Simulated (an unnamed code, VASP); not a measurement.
# Two plane-wave programs on Cs2CdC

```
Cs Cd C
1.0
     3.89564    0.00000    0.00000
     0.00000    3.89564    0.00000
     0.00000    0.00000    9.96307
Cs Cd C
2 1 1
Cartesian
  0.0000 0.0000 6.8066
  0.0000 0.0000 3.1565
  1.9478 1.9478 0.0000
  1.9478 1.9478 4.9815
```

Change from the starting cell: species swapped into the Er2InAg type (P4/mmm, No. 123).

Alike in both runs: functional PBE; k mesh 4 × 4 × 2; occupations gaussian, width 0.1 eV; no spin polarisation.

The unnamed code relaxed the structure, and its values are those at the end. VASP's run is a single point on that final structure, the one shown.

|  | VASP | unnamed code |
| --- | --- | --- |
| version | VASP 6.6.1 | unnamed code |
| potentials or method | VASP PAW PBE potentials, release 64 (Cs_sv, Cd, C) | scalar-relativistic, plane waves, PAW |
| plane-wave cutoff (eV) | 520 | 420 |
| valence electrons in the cell | 34 | 42 |

VASP gave:

| Item | Value |
| --- | --- |
| gap on the k mesh at the Fermi level (eV) | none |
| pressure (GPa) | 0.0 |
| rms of the force components (eV/Å) | 0.020 |

Problem. What did the unnamed code give for the same quantities?

Solution. gap on the k mesh at the Fermi level (eV): none; pressure (GPa): 0.0; rms of the force components (eV/Å): 0.014.

A gap of «none» marks a metal or a gap that the smearing closes. The two sets of potentials don't hold the same shells in valence.

Caveats: the k mesh is coarse (spacing up to 0.40 Å⁻¹), so the values aren't converged. The runs have no spin-orbit coupling, so splittings on Cs are missing.

Time and hardware:

- unnamed code: 24 s of wall time on 1 thread of an Arm Neoverse V2, started by `dft run input.yaml --threads 1 --pin off --max-ram 2048MiB --backend cpu --events-out ev --progress --plain --runs-dir out`.

Each time is that of a single run on a shared host, so it is rough. The unnamed code's time covers its whole relaxation, of 8 steps. The unnamed code was a development build.
